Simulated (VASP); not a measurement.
Consider the following.

```xyz
2
Lattice="1.5983 -2.7963 0.0000 1.5983 2.7963 0.0000 0.0000 0.0000 5.1733" Properties=species:S:1:pos:R:3 pbc="T T T"
Zr     1.5983     0.9321     1.2933
Zr     1.5983    -0.9321     3.8800
```

These are PBE GGA, VASP's PBE PAW potentials (set 64) (plane waves; VASP) values and carry that method's errors. Run with 480 eV cut-off, 12×12×8 Γ-centred mesh, first-order Methfessel-Paxton smearing of 0.10 eV, potentials Zr_sv.

### Question
Give the stress tensor in GPa (positive for a compressed cell).

### Answer

```
1.94  0.00  0.00
0.00  0.99  0.00
0.00  0.00  0.67
```
The pressure is its mean diagonal, 1.20 GPa.

The compound is Zr in the hcp structure. This cell was strained or had an atom moved on purpose.
